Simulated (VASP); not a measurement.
# Nb in VASP: single point with PBE

Aim: the single point of Nb with PBE.

All numbers are computed with VASP 6.6.1; they aren't measurements. Logs are shortened: lines on timing, memory, paths and dates and some standing lists are left out, and cuts for length are marked.

### Step 1. The cell of the first run

The cell holds a slab with vacuum, 27 atoms: a = 9.900 Å, b = 8.574 Å, c = 16.667 Å, α = 90.00°, β = 90.00°, γ = 54.74°.

### Step 2. Single point, PBE

Input file INCAR:

```
  PREC = Accurate
  ENCUT = 520
  EDIFF = 1E-6
  ISMEAR = -1
  SIGMA = 0.05
  LREAL = Auto
  LASPH = T
  NELM = 100
  ALGO = Normal
  ISIF = 2
  LWAVE = F
  LCHARG = F
  GGA = PE
  NBANDS = 194
```

Input file KPOINTS:

```
Automatic mesh
0
Gamma
  2 2 1
```

Input file POSCAR:

```
Nb
1.0
    9.9000000000      0.0000000000      0.0000000000
    4.9500000000      7.0003570000      0.0000000000
    0.0000000000      0.0000000000     16.6669050000
Nb
27
Direct
    0.0000000000      0.0000000000      0.0599991167
    0.3333333333      0.0000000000      0.0599991167
    0.6666666667      0.0000000000      0.0599991167
    0.0000000000      0.3333333333      0.0599991167
    0.3333333333      0.3333333333      0.0599991167
    0.6666666667      0.3333333333      0.0599991167
    0.0000000000      0.6666666667      0.0599991167
    0.3333333333      0.6666666667      0.0599991167
    0.6666666667      0.6666666667      0.0599991167
   -0.1666666667      0.3333333333      0.1965031012
    0.1666666667      0.3333333333      0.1965031012
    0.5000000000      0.3333333333      0.1965031012
   -0.1666666667      0.6666666667      0.1965031012
    0.1666666667      0.6666666667      0.1965031012
    0.5000000000      0.6666666667      0.1965031012
   -0.1666666667      1.0000000000      0.1965031012
    0.1666666667      1.0000000000      0.1965031012
    0.5000000000      1.0000000000      0.1965031012
    0.0000000000      0.0000000000      0.3323117100
    0.3333333333      0.0000000000      0.3323117100
    0.6666666667      0.0000000000      0.3323117100
    0.0000000000      0.3333333333      0.3323117100
    0.3333333333      0.3333333333      0.3323117100
    0.6666666667      0.3333333333      0.3323117100
    0.0000000000      0.6666666667      0.3323117100
    0.3333333333      0.6666666667      0.3323117100
    0.6666666667      0.6666666667      0.3323117100
```

Potentials or basis: VASP PAW PBE potentials, release 64 (Nb_sv).

Started as:

```
$ cat potpaw_PBE.64/Nb_sv/POTCAR > POTCAR
$ mpirun -np 1 vasp_std > vasp.out
```

OUTCAR:

```text
PREC = Accurate
   ENCUT = 520
   EDIFF = 1E-6
   ISMEAR = -1
   LREAL = Auto
   LASPH = T
   NELM = 100
   ISIF = 2
   GGA = PE

 ion  position               nearest neighbor table
   1  0.000  0.000  0.060-  16 2.81  17 2.81   7 2.86   8 2.86   4 2.86   6 2.86
   2  0.333  0.000  0.060-  17 2.81  18 2.81   8 2.86   4 2.86   5 2.86   9 2.86
   3  0.667  0.000  0.060-  16 2.81  18 2.81   9 2.86   6 2.86   7 2.86   5 2.86
   4  0.000  0.333  0.060-  10 2.81  11 2.81   1 2.86   2 2.86   9 2.86   7 2.86
   5  0.333  0.333  0.060-  11 2.81  12 2.81   2 2.86   7 2.86   3 2.86   8 2.86
   6  0.667  0.333  0.060-  10 2.81  12 2.81   1 2.86   3 2.86   8 2.86   9 2.86
   7  0.000  0.667  0.060-  13 2.81  14 2.81   1 2.86   3 2.86   5 2.86   4 2.86
   8  0.333  0.667  0.060-  14 2.81  15 2.81   1 2.86   2 2.86   5 2.86   6 2.86
   9  0.667  0.667  0.060-  13 2.81  15 2.81   3 2.86   4 2.86   2 2.86   6 2.86
  10  0.833  0.333  0.197-  24 2.80  22 2.80   6 2.81   4 2.81  16 2.86  15 2.86  17 2.86  13 2.86

  11  0.167  0.333  0.197-  23 2.80  22 2.80   5 2.81   4 2.81  17 2.86  18 2.86  13 2.86  14 2.86

  12  0.500  0.333  0.197-  23 2.80  24 2.80   5 2.81   6 2.81  16 2.86  18 2.86  14 2.86  15 2.86

  13  0.833  0.667  0.197-  27 2.80  25 2.80   9 2.81   7 2.81  16 2.86  18 2.86  10 2.86  11 2.86

  14  0.167  0.667  0.197-  26 2.80  25 2.80   8 2.81   7 2.81  17 2.86  12 2.86  16 2.86  11 2.86

  15  0.500  0.667  0.197-  26 2.80  27 2.80   8 2.81   9 2.81  17 2.86  18 2.86  10 2.86  12 2.86

  16  0.833  0.000  0.197-  21 2.80  19 2.80   3 2.81   1 2.81  13 2.86  10 2.86  12 2.86  14 2.86

  17  0.167  0.000  0.197-  20 2.80  19 2.80   2 2.81   1 2.81  15 2.86  11 2.86  14 2.86  10 2.86

  18  0.500  0.000  0.197-  20 2.80  21 2.80   2 2.81   3 2.81  13 2.86  15 2.86  11 2.86  12 2.86

  19  0.000  0.000  0.332-  16 2.80  17 2.80  22 2.86  24 2.86  25 2.86  26 2.86
  20  0.333  0.000  0.332-  17 2.80  18 2.80  22 2.86  23 2.86  26 2.86  27 2.86
  21  0.667  0.000  0.332-  16 2.80  18 2.80  24 2.86  25 2.86  27 2.86  23 2.86
  22  0.000  0.333  0.332-  10 2.80  11 2.80  19 2.86  20 2.86  27 2.86  25 2.86
  23  0.333  0.333  0.332-  11 2.80  12 2.80  20 2.86  25 2.86  21 2.86  26 2.86
  24  0.667  0.333  0.332-  10 2.80  12 2.80  19 2.86  21 2.86  26 2.86  27 2.86
  25  0.000  0.667  0.332-  13 2.80  14 2.80  19 2.86  21 2.86  23 2.86  22 2.86
  26  0.333  0.667  0.332-  14 2.80  15 2.80  19 2.86  20 2.86  23 2.86  24 2.86
  27  0.667  0.667  0.332-  13 2.80  15 2.80  21 2.86  22 2.86  20 2.86  24 2.86

  LATTYP: Found a base centered orthorhombic cell.
 ALAT       =     9.9000000000
 B/A-ratio  =     1.4142135354
 C/A-ratio  =     1.6835257576

  Lattice vectors:

 A1 = (   4.9500000000,  -7.0003570000,   0.0000000000)
 A2 = (   4.9500000000,   7.0003570000,   0.0000000000)
 A3 = (   0.0000000000,   0.0000000000,  16.6669050000)

Analysis of symmetry for initial positions (statically):
=====================================================================
 Subroutine PRICEL returns following result:

  LATTYP: Found a base centered orthorhombic cell.
 ALAT       =     3.2999999997
 B/A-ratio  =     1.4142135354
 C/A-ratio  =     5.0505772732

  Lattice vectors:

 A1 = (   1.6499999998,  -2.3334523331,   0.0000000000)
 A2 = (   1.6499999998,   2.3334523331,   0.0000000000)
 A3 = (   0.0000000000,   0.0000000000,  16.6669050000)

   9 primitive cells build up your supercell.

 Routine SETGRP: Setting up the symmetry group for a
 base centered orthorhombic supercell.

 Subroutine GETGRP returns: Found  4 space group operations
 (whereof  4 operations were pure point group operations)
 out of a pool of  8 trial point group operations.

The static configuration has the point symmetry C_2v.

Analysis of symmetry for dynamics (positions and initial velocities):
=====================================================================
 Subroutine PRICEL returns following result:

  LATTYP: Found a base centered orthorhombic cell.
 ALAT       =     3.2999999997
 B/A-ratio  =     1.4142135354
 C/A-ratio  =     5.0505772732

  Lattice vectors:

 A1 = (   1.6499999998,  -2.3334523331,   0.0000000000)
 A2 = (   1.6499999998,   2.3334523331,   0.0000000000)
 A3 = (   0.0000000000,   0.0000000000,  16.6669050000)

   9 primitive cells build up your supercell.

 Routine SETGRP: Setting up the symmetry group for a
 base centered orthorhombic supercell.

 Subroutine GETGRP returns: Found  4 space group operations
 (whereof  4 operations were pure point group operations)
 out of a pool of  8 trial point group operations.

The dynamic configuration has the point symmetry C_2v.

 Subroutine INISYM returns: Found  4 space group operations
 (whereof  4 operations are pure point group operations),
 and found     9 'primitive' translations

----------------------------------------------------------------------------------------

                                     Primitive cell

  volume of cell :     128.3417

  direct lattice vectors                    reciprocal lattice vectors
     1.650000000 -2.333452333  0.000000000     0.303030303 -0.214274786  0.000000000
     1.650000000  2.333452333  0.000000000     0.303030303  0.214274786  0.000000000
     0.000000000  0.000000000 16.666905000     0.000000000  0.000000000  0.059999142

  length of vectors
     2.857883796  2.857883796 16.666905000     0.371134812  0.371134812  0.059999142

  position of ions in fractional coordinates (direct lattice)
     0.000000000  0.000000000  0.059999117
     0.500000000  0.500000000  0.196503101
     0.000000000  0.000000000  0.332311710

  ion indices of the primitive-cell ions
   primitive index   ion index
                 1           1
                 2          17
                 3          19

----------------------------------------------------------------------------------------

 KPOINTS: Automatic mesh

Automatic generation of k-mesh.
 Grid dimensions read from file:
 generate k-points for:    2    2    1

 Generating k-lattice:

  Cartesian coordinates                     Fractional coordinates (reciprocal lattice)
     0.050505051 -0.035712464  0.000000000     0.500000000  0.000000000  0.000000000
     0.000000000  0.071424929  0.000000000     0.000000000  0.500000000  0.000000000
     0.000000000  0.000000000  0.059999142     0.000000000  0.000000000  1.000000000

  Length of vectors
     0.061855802  0.071424929  0.059999142

  Shift w.r.t. Gamma in fractional coordinates (k-lattice)
     0.000000000  0.000000000  0.000000000

 Subroutine IBZKPT returns following result:
 ===========================================

 Found      3 irreducible k-points:

 Following reciprocal coordinates:
            Coordinates               Weight
  0.000000  0.000000  0.000000      1.000000
  0.500000  0.000000  0.000000      2.000000
  0.000000  0.500000  0.000000      1.000000
   k-points           NKPTS =      3   k-points in BZ     NKDIM =      3   number of bands    NBANDS=    194
   number of dos      NEDOS =    301   number of ions     NIONS =     27
   total plane-waves  NPLWV = 645120
   dimension x,y,z NGX =    80 NGY =   64 NGZ =  126
   dimension x,y,z NGXF=   160 NGYF=  128 NGZF=  252
   ions per type =              27
   NGX,Y,Z   is equivalent  to a cutoff of  13.43, 12.41, 12.57 a.u.
   NGXF,Y,Z  is equivalent  to a cutoff of  26.87, 24.82, 25.14 a.u.
 SYSTEM =  unknown system
   PREC   = accura    normal or accurate (medium, high low for compatibility)
   ISTART =      0    job   : 0-new  1-cont  2-samecut
   ICHARG =      2    charge: 1-file 2-atom 10-const
   ISPIN  =      1    spin polarized calculation?
   LNONCOLLINEAR =      F non collinear calculations
   LSORBIT =      F    spin-orbit coupling
   LASPH  =      T    aspherical Exc in radial PAW
   ENCUT  =  520.0 eV  38.22 Ry    6.18 a.u.  18.41 15.94 30.99*2*pi/ulx,y,z
   NELM   =    100;   NELMIN=  2; NELMDL= -5     # of ELM steps
   EDIFF  = 0.1E-05   stopping-criterion for ELM
   LREAL  =      T    real-space projection
   EDIFFG = 0.1E-04   stopping-criterion for IOM
   NSW    =      0    number of steps for IOM
   IBRION =     -1    ionic relax: 0-MD 1-quasi-New 2-CG
   NFREE  =      0    steps in history (QN), initial steepest desc. (CG)
   ISIF   =      2    stress and relaxation
   ISYM   =      2    0-nonsym 1-usesym 2-fastsym
   POTIM  = 0.5000    time-step for ionic-motion
   TEBEG  =    0.0;   TEEND  =   0.0 temperature during run
   PSTRESS=    0.0 pullay stress
   NELECT =     351.0000    total number of electrons
   NUPDOWN=      -1.0000    fix difference up-down
   EMIN   =  10.00;   EMAX   =-10.00  energy-range for DOS
   EFERMI =   0.00;   METHOD = LEGACY
   ISMEAR =    -1;   SIGMA  =   0.05  broadening in eV -4-tet -1-fermi 0-gaus
   EFERMI_NEDOS =   21; number of points for ismear=-14 and -15
   IALGO  =     38    algorithm
   IMIX   =      4    mixing-type and parameters
     AMIX     =   0.40;   BMIX     =  1.00
     AMIX_MAG =   1.60;   BMIX_MAG =  1.00
  volume/ion in A,a.u.               =      42.78       288.70
  Fermi-wavevector in a.u.,A,eV,Ry     =   1.100628  2.079885 16.481842  1.211381
  Thomas-Fermi vector in A             =   2.237042
   LORBIT       =      0    0 simple, 1 ext, 2 COOP (PROOUT), +10 PAW based schemes
   GGA     = PE    functional components
   LHFCALC =     F    Hartree Fock is set to
   AEXX    =    0.0000 exact exchange contribution
   IVDW    =     0    specifies the selected vdW correction
   LEPSILON=     F    determine dielectric tensor
   LRPA    =     F    only Hartree local field effects (RPA)
 non-spin polarized calculation
  energy-cutoff  :      520.00
  volume of cell :     1155.08
 maximum number of plane-waves:     31098
 NGX is ok and might be reduce to    80
   NGX = 37   NGY = 31   NGZ = 61

 number of electron     350.9999998 magnetization

 Free energy of the ion-electron system (eV)
  ---------------------------------------------------
  ext. energy  EPLUGINS =         0.00000000
  ---------------------------------------------------
  free energy    TOTEN  =      -258.01765938 eV

  energy without entropy =     -257.72462004  energy(sigma->0) =     -257.87113971

 E-fermi :   2.3334     XC(G=0):  -6.4731

 val. band max:        2.3217156081   @ k =   0.5000   0.0000   0.0000
 cond. band min:       2.3422113738   @ k =   0.5000   0.0000   0.0000
 fundamental gap:      0.0204957658
 Fermi energy:         2.3334418027

 k-point     1 :       0.0000    0.0000    0.0000
  band No.  band energies     occupation
      1     -52.3475      2.00000
      2     -52.3166      2.00000
      3     -52.2340      2.00000
      4     -52.2340      2.00000
      5     -52.2340      2.00000
      6     -52.2340      2.00000
[... 179 lines left out ...]
    186       2.9848      0.00000
    187       3.0345      0.00000

 k-point     2 :       0.5000    0.0000    0.0000
  band No.  band energies     occupation
      1     -52.3102      2.00000
      2     -52.3102      2.00000
      3     -52.2859      2.00000
      4     -52.2859      2.00000
      5     -52.2263      2.00000
      6     -52.2263      2.00000
[... 179 lines left out ...]
    186       3.1195      0.00000
    187       3.1195      0.00000

 k-point     3 :       0.0000    0.5000    0.0000
  band No.  band energies     occupation
      1     -52.2922      2.00000
      2     -52.2922      2.00000
      3     -52.2651      2.00000
      4     -52.2651      2.00000
      5     -52.2626      2.00000
      6     -52.2626      2.00000
[... 179 lines left out ...]
    186       2.5695      0.01767
    187       2.7205      0.00087
 [bands above 187 left out]

------------------------ aborting loop because EDIFF is reached ----------------------------------------

  FORCE on cell =-STRESS in cart. coord.  units (eV):
  Direction    XX          YY          ZZ          XY          YZ          ZX
  --------------------------------------------------------------------------------------
  -------------------------------------------------------------------------------------
  Total      -24.1130186    -34.3969175     -1.0429413      0.0000000      0.0000000      0.0000000
  in kB      -33.4465880    -47.7111367     -1.4466387      0.0000000      0.0000000      0.0000000
  external PRESSURE =     -27.5347878 kB  Pullay stress =       0.0000000 kB

 VOLUME and BASIS-vectors are now :
 -----------------------------------------------------------------------------
  energy-cutoff  :      520.00
  volume of cell :     1155.08
      direct lattice vectors                 reciprocal lattice vectors
     9.900000000  0.000000000  0.000000000     0.101010101 -0.071424929  0.000000000
     4.950000000  7.000357000  0.000000000     0.000000000  0.142849858  0.000000000
     0.000000000  0.000000000 16.666905000     0.000000000  0.000000000  0.059999142

 POSITION                                       TOTAL-FORCE (eV/Angst)
 -----------------------------------------------------------------------------------
      0.00000      0.00000      1.00000         0.000000      0.000000      0.032758
      3.30000      0.00000      1.00000        -0.000000     -0.000000      0.032758
      6.60000      0.00000      1.00000         0.000000      0.000000      0.032758
      1.65000      2.33345      1.00000         0.000000      0.000000      0.032758
      4.95000      2.33345      1.00000         0.000000     -0.000000      0.032758
      8.25000      2.33345      1.00000         0.000000     -0.000000      0.032758
[... 19 lines left out ...]
      6.60000      4.66690      5.53861         0.000000      0.000000      0.002523
      9.90000      4.66690      5.53861        -0.000000     -0.000000      0.002523
 -----------------------------------------------------------------------------------
    total drift:                                0.000000      0.000000     -0.007690

  FREE ENERGIE OF THE ION-ELECTRON SYSTEM (eV)
  ---------------------------------------------------
  free  energy   TOTEN  =      -258.0176593849 eV

  energy  without entropy=     -257.7246200405  energy(sigma->0) =     -257.87113971
```

Wall time 36 min (1 thread of Intel Xeon Platinum 8488C (Sapphire Rapids), shared host); peak memory 1.4 GiB.

What came out:

```yaml
Free_energy: -258.0177 eV
Largest_force: 0.035 eV/Å
Band_gap_on_the_k_mesh: zero (an odd number of electrons rules out a gap without spin polarisation)
```

Forces on the atoms (eV/Å):
```
Nb   0.000  0.000  0.033
Nb   0.000  0.000  0.033
Nb   0.000  0.000  0.033
Nb   0.000  0.000  0.033
Nb   0.000  0.000  0.033
Nb   0.000  0.000  0.033
Nb   0.000  0.000  0.033
Nb   0.000  0.000  0.033
Nb   0.000  0.000  0.033
Nb   0.000  0.000 -0.035
Nb   0.000  0.000 -0.035
Nb   0.000  0.000 -0.035
Nb   0.000  0.000 -0.035
Nb   0.000  0.000 -0.035
Nb   0.000  0.000 -0.035
Nb   0.000  0.000 -0.035
Nb   0.000  0.000 -0.035
Nb   0.000  0.000 -0.035
Nb   0.000  0.000  0.003
Nb   0.000  0.000  0.003
Nb   0.000  0.000  0.003
Nb   0.000  0.000  0.003
Nb   0.000  0.000  0.003
Nb   0.000  0.000  0.003
Nb   0.000  0.000  0.003
Nb   0.000  0.000  0.003
Nb   0.000  0.000  0.003
```

Levels at points of the mesh, in eV from the Fermi level:
| k point | band 170 | band 171 | band 172 | band 173 | band 174 | band 175 | band 176 | band 177 | band 178 | band 179 |
| --- | --- | --- | --- | --- | --- | --- | --- | --- | --- | --- |
| (0.00, 0.00, 0.00) | -0.12 | -0.12 | -0.12 | -0.12 | -0.05 | 0.14 | 0.14 | 0.34 | 0.38 | 0.38 |
| (0.50, 0.00, 0.00) | -0.31 | -0.28 | -0.28 | -0.01 | -0.01 | 0.01 | 0.01 | 0.03 | 0.25 | 0.25 |
| (0.00, 0.50, 0.00) | -0.27 | -0.22 | -0.22 | -0.17 | -0.17 | -0.16 | -0.16 | -0.16 | -0.16 | -0.15 |

Caveat: the k points lie up to 0.39 Å⁻¹ apart, too coarse for converged energies and pressures of a metal; there is no dipole correction, which matters where the two faces differ.

The gap in the log of VASP goes by the Fermi energy; the results here count the filled bands.